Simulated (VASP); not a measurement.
Set up this calculation in VASP 6.6.1, as the native input.

```yaml
Task: single point
Functional: PBE
Potentials_or_basis: VASP PAW PBE potentials, release 64 (Al, C)
Cutoff: 520 eV
k_mesh: 10 × 10 × 10
Occupations: gaussian, width 0.1 eV
Spin: no spin polarisation
Dipole_correction: no
Further_INCAR_settings: ALGO = Normal; EDIFF = 1e-06; NBANDS = 18
```

The structure of Al5C lies in POSCAR:

```
Al5C
1.0
    0.0000000000      3.6595166962      3.6595166962
    3.6595166962      0.0000000000      3.6595166962
    3.6595166962      3.6595166962      0.0000000000
Al C
5 1
Direct
    0.7500000000      0.7500000000      0.7500000000
    0.3750914582      0.3750914582      0.8747256255
    0.3750914582      0.8747256255      0.3750914582
    0.8747256255      0.3750914582      0.3750914582
    0.3750914582      0.3750914582      0.3750914582
    0.0000000000      0.0000000000      0.0000000000
```

The cell was built by a generator and needn't be a form met in nature.

The cell isn't the ideal one: species swapped into the HoCu5 type (F-43m, No. 216).

The input as run:

INCAR

```
PREC = Accurate
ENCUT = 520
EDIFF = 1E-6
ISMEAR = 0
SIGMA = 0.1
LREAL = F
LASPH = T
NELM = 100
ALGO = Normal
ISIF = 2
LWAVE = F
LCHARG = F
GGA = PE
NBANDS = 18
```

KPOINTS

```
regular mesh
0
Gamma
  10 10 10
```

Potentials or basis: VASP PAW PBE potentials, release 64 (Al, C).

Run with:

```bash
$ cat potpaw_PBE.64/Al/POTCAR potpaw_PBE.64/C/POTCAR > POTCAR
$ mpirun -np 1 vasp_std > vasp.out
```

Results of the run:

```yaml
Pressure: 0.0 GPa
Band_gap_on_the_k_mesh: none (metal or under the smearing width)
```

Run time: 3.6 min on 1 thread of AMD EPYC 7571, with other jobs on the host, peak memory 0.22 GiB.
